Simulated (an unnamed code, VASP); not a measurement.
# Mo2N: VASP beside the unnamed code

One calculation is typed for both programs; each brings its own data sets. How far apart do they land? The cell is taken from a series of runs on this material, whose earlier steps may have relaxed, scaled, displaced or heated it; both programs get it as it stands.

Program: the unnamed code. Level of theory: plane waves, with VASP 6.6.1 beside it; PBE. Results are calculated unless marked as measured.

## (1) The structure

The cell holds 3 atoms: 1 N and 2 Mo. Its edges and angles: a = 2.801 Å, b = 2.907 Å, c = 28.600 Å, α = 90.0°, β = 90.0°, γ = 118.8°. Vacuum lies along c.

## (2) the unnamed code: zone-centre phonons, PBE

The unnamed code runs on its PAW soft_1 files.

Second derivatives magnify differences that forces hide, and they need a tight electronic threshold.

File input.yaml:

```yaml
crystal:
  lattice:
    - [2.8011454422, 0.0, 0.0]
    - [-1.4005727211, 2.5471562682, 0.0]
    - [0.0, 0.0, 28.6]
  atoms:
    - { symbol: "N", position: [0.0, 0.0, 0.3496503497] }
    - { symbol: Mo, position: [0.3214039406, 0.6428078812, 0.3957719306] }
    - { symbol: Mo, position: [0.6785960594, 0.3571921188, 0.3035287688] }
  periodic: [true, true, false]
kpoints:
  mp_grid: { grid: [18, 18, 1] }
hamiltonian:
  xc: pbe
  pseudopotentials: { kind: paw, paw: { folder: soft_1 } }
scf:
  occupations: { method: methfessel_paxton, width: 0.2 }
output:
  eigenvalues: true
phonons:
  method: dfpt
```

Launch:

```sh
$ dft run input.yaml --threads 4 --pin off --max-ram 16384MiB --backend cpu --events-out ev --progress --plain --runs-dir out
```

Numbers of over 12 decimals in the logs are rounded to 6 here.

Log:

```text
Warning: crystal.symmetry: narrowed to the stabiliser of the run's FFT grids — unitary ops 4 → 2. A phonons.method: dfpt run fills in the rows of the dynamical matrix that it does not solve by its symmetry operations, which is exact only for operations that map its FFT grids onto themselves: filled in by any other, the frequencies could depend on the order in which like atoms are typed, or, by more than the grids' own error, on where the crystal sits among the grids' points. Excluded: 2 operations. The run can therefore solve more perturbations, solve them on more k-points, or both, and cost more. [rest of the remark cut]
Engine: dft, aarch64-unknown-linux-gnu
Pseudopotentials: kind: paw
Pseudopotential: N, paw, valence charge 5, recommended cutoff 420 eV (normal), soft_1/N.paw
Pseudopotential: Mo, paw, valence charge 14, recommended cutoff 420 eV (normal), soft_1/Mo.paw
Functional definition: PBE
  parameter kappa = 0.804
  parameter beta = 0.066725
  exchange = pbe_x(kappa = kappa, mu = beta*pi^2/3)
  correlation = pbe_c(beta = beta)
Crystal: 3 atoms, lattice volume = 204.060 Å³
Basis set: ecut = 420 eV, 3995 PW (Γ), exchange–correlation on 40×40×384 points (8 copies of the dense FFT grid, shifted against one another)
Bands: 21, of which v1, the nominal top of the filled ones, is band 17 counted from 1 (16 counted from 0)
Symmetry: 4 space group operations
k-points: 91 of 324 (irreducible under 2 space group operations, time reversal used)
Non-local potential: N, projectors of the file, l = 0: 2, l = 1: 2, l = 2: 1
Non-local potential: Mo, projectors of the file, l = 0: 3, l = 1: 2, l = 2: 2, l = 3: 1
PAW form: soft (Blöchl's): semilocal exchange-correlation on the pseudo side does not see the compensation charge
PAW one-centre angular grid: N, 110 points (default); XC on 64 Gauss nodes
PAW one-centre angular grid: Mo, 590 points (default); XC on 64 Gauss nodes
Initial density: superposition of atomic densities (neutral atoms: chi_scale 0, normalization atom)
Initial wavefunctions: pseudopotential atomic-orbital guess
Functional: x = pbe(κ = 0.804, μ = 0.219515), c = pbe(β = 0.066725)
SCF iter   1: F=—  HF=-10297.629457 eV  |F-HF|=—  |Δ(HF+E_count)|=         —  Δρ=7.53e-2  dr2=1.61e1  ethr=3.10e-3  ⟨swp⟩=12.3  Hψ=33939  notcnv=0
automatic band count: the SCF goes on with 25 bands, as 21 were too few: they end inside the smearing window of the response
preconditioner: auto → LDOS  [metal: Δε(μ)=0.052 eV  Ē_g=9.778 eV  σ=0.200 eV  W_gap=0.22  n_scr=18 (ndim 8)  ℏωp=10.7 eV  f_vac=0.738  D(μ)=1.78/eV (n_scr^D=10)  β→1.0]
SCF iter   2: F=—  HF=-10295.494938 eV  |F-HF|=—  |Δ(HF+E_count)|=    2.13e0  S|Δr|=    0.00e0  Δρ=6.17e-2  dr2=9.06e0  ethr=3.10e-3  ⟨swp⟩=5.4  Hψ=7991  notcnv=0  defer=191
SCF iter   3: F=—  HF=-10293.892934 eV  |F-HF|=—  |Δ(HF+E_count)|=    1.60e0  S|Δr|=    0.00e0  Δρ=7.90e-3  dr2=1.92e-1  ethr=3.10e-3  ⟨swp⟩=4.2  Hψ=6460  notcnv=0  defer=160
SCF iter   4: F=—  HF=-10293.865991 eV  |F-HF|=—  |Δ(HF+E_count)|=   2.69e-2  S|Δr|=    0.00e0  Δρ=2.16e-3  dr2=1.45e-2  ethr=5.81e-4  ⟨swp⟩=3.7  Hψ=5695  notcnv=0  defer=154
SCF iter   5: F=—  HF=-10293.862496 eV  |F-HF|=—  |Δ(HF+E_count)|=   3.50e-3  S|Δr|=    0.00e0  Δρ=8.08e-4  dr2=1.42e-3  ethr=4.41e-5  ⟨swp⟩=3.9  Hψ=4782  notcnv=0  defer=154
SCF iter   6: F=—  HF=-10293.862493 eV  |F-HF|=—  |Δ(HF+E_count)|=   3.07e-6  S|Δr|=    0.00e0  Δρ=1.88e-4  dr2=8.28e-5  ethr=4.29e-6  ⟨swp⟩=3.7  Hψ=4540  notcnv=0  defer=154
SCF iter   7: F=—  HF=-10293.862554 eV  |F-HF|=—  |Δ(HF+E_count)|=   6.14e-5  S|Δr|=    0.00e0  Δρ=5.76e-5  dr2=1.11e-5  ethr=2.51e-7  ⟨swp⟩=3.9  Hψ=4723  notcnv=0  defer=154
SCF iter   8: F=—  HF=-10293.862554 eV  |F-HF|=—  |Δ(HF+E_count)|=   2.41e-7  S|Δr|=    0.00e0  Δρ=1.29e-5  dr2=4.01e-7  ethr=3.38e-8  ⟨swp⟩=3.6  Hψ=4231  notcnv=0  defer=154
SCF iter   9: F=—  HF=-10293.862696 eV  |F-HF|=—  |Δ(HF+E_count)|=   1.42e-4  S|Δr|=    0.00e0  Δρ=3.81e-6  dr2=6.31e-8  ethr=1.21e-9  ⟨swp⟩=3.9  Hψ=5001  notcnv=0  defer=154
SCF iter  10: F=—  HF=-10293.862696 eV  |F-HF|=—  |Δ(HF+E_count)|=   3.17e-8  S|Δr|=    0.00e0  Δρ=7.73e-7  dr2=2.54e-9  ethr=1.91e-10  ⟨swp⟩=3.7  Hψ=4179  notcnv=0  defer=154
SCF iter  11: F=—  HF=-10293.862696 eV  |F-HF|=—  |Δ(HF+E_count)|=   1.99e-8  S|Δr|=    0.00e0  Δρ=3.73e-7  dr2=2.49e-10  ethr=7.68e-12  ⟨swp⟩=3.9  Hψ=4816  notcnv=0  defer=154
SCF iter  12: F=-10293.862696 eV  HF=-10293.862696 eV  |F-HF|=1.04e-10  |Δ(HF+E_count)|=  8.22e-10  S|Δr|=    0.00e0  Δρ=5.38e-8  dr2=4.16e-12  ethr=1.00e-12  ⟨swp⟩=23.4  Hψ=23696  notcnv=0
SCF 1 converged in 12 iterations: F = -10293.862696 eV  dr2 = 4.16e-12
  Residual-converged pass: ⟨swp⟩=1.0  Hψ=2640  notcnv=0  max |occ|·‖R‖ = 7.1e-9 eV (tolerance 1.0e-8 eV)  dr2=4.16e-12  dr2_onsite=8.42e-14  max |Δocc| = 1.4e-12
  greatest PAW one-centre occupation: 0.999 electrons in one spin orbital (limit 2), on the Mo atom at site 2 (counted from 0), in its partial waves of l = 0
DFPT response loops at Γ: preconditioner auto → none (partly filled bands, converged f_vac=0.745); β = 0.50; Broyden in place of MSR1
SCF converged after 12 iterations
Stability not checked: this state was not tested for a lower state beside it, because cold or Methfessel-Paxton smearing, or corrected tetrahedra, fill the levels in a way that the test cannot read (fill_not_monotonic; see scf.lower_state_search)
Free energy (F): -10293.862696 eV
Harris-Foulkes:  -10293.862696 eV  (|F-HF|=1.04e-10)
Internal energy: -10293.863069 eV  (E = F + TS)
E sigma→0 (E₀):  -10293.862790 eV
Entropy (-TS):   0.000373 eV (0.124 meV/atom)
Fermi energy:    -4.971227 eV
Step filling:    the computed levels leave a gap of 0.0041 eV = 0.0 smearing widths at the electron count; against every level under it full and every level over it empty, smearing changes F+E_penalty+E_count by +0.174 meV and its σ→0 estimate by +0.081 meV
--- Per-component energies (eV) ---
  E_band       = -926.930967
  E_kinetic    = 969.256973
  E_local      = -79871.541281  (includes V_loc(G=0)·N_el)
  E_nonlocal   = 333.175650
  E_hartree    = 39245.854986
  E_xc         = -408.597966
  E_vxc        = -510.397306  (∫ρ·V_xc dr)
  E_paw        = -6551.539080  (= ΣΔE_a)
  E_vpaw       = -339.135873  (= ΣTr[D̂ρ^β])
  E_aug_tail   = 0.000990  (compensation charges beyond the density's cutoff)
  E_ewald      = 35989.526659
  E_smearing   = 0.000373  (= −TS)
  E_closure    = 0.000000  (closes the sum)
  Σ components = -10293.862696   (vs F -10293.862696, Δ=0.00e0)
--- Band table (eV; the first three rows and the last of 91) ---
  k-point 0: bands = [... 13 lower, -6.7206, -6.0634, -5.8173, -5.7899, -5.2501, -4.5986, -4.5225, -4.4389, ... 4 higher]
  k-point 1: bands = [... 13 lower, -6.8732, -6.0160, -5.9032, -5.7093, -5.2631, -4.9883, -4.5419, -3.9131, ... 4 higher]
  k-point 2: bands = [... 13 lower, -7.2070, -6.2528, -5.9079, -5.4736, -5.1757, -5.0458, -4.6541, -3.7117, ... 4 higher]
  k-point 90: bands = [... 13 lower, -6.9968, -6.5141, -5.9678, -4.6933, -3.6824, -3.3424, -2.3937, -1.9746, ... 4 higher]
  ° read free of the cell's end (the report's vacuum.weakly_bound_levels)
--- Phonons (Γ-DFPT): 9 representative perturbations + reference, on 91 of 324 k-points (Σ response iterations 47) ---
  ASR residual: 6.729e-5 → 0.000e0 eV/Å²; symmetrization residual: 1.162e-5 eV/Å²
  The last average, over the group as it would stand without the narrowing to the FFT grids, took up to 6.810e-7 eV/Å² of the zone centre's force constants
  ASR residual per site (eV/Å²): 6.73e-5 1.78e-5 1.91e-5
  Γ frequencies (cm⁻¹): -37.65 0.00 0.00 0.00 109.62 129.66 206.48 302.73 605.94
  non-analytic LO–TO correction: not included (Born effective charges unavailable; polar crystals: no LO–TO splitting at Γ)
```

The job ended after 2.2 min (4 threads of Arm Neoverse V1, shared host; peak memory 1.4 GiB).

(Part 1 of 2 ends here.)

[Lines on the potential files, build, host, timing and source positions are cut from VASP's logs without a mark.]

[Logs are printed without paths, hosts, clocks, repeated set-up lines and the standing remarks that a program may print on its own settings, such as how far it seeks lower states.]

[Hosts, paths, dates, database ids (printed as entryN), source tags and the programs' standing remarks are cut or masked in the printed files.]

[VASP runs that did not converge can be left out without a line of their own.]
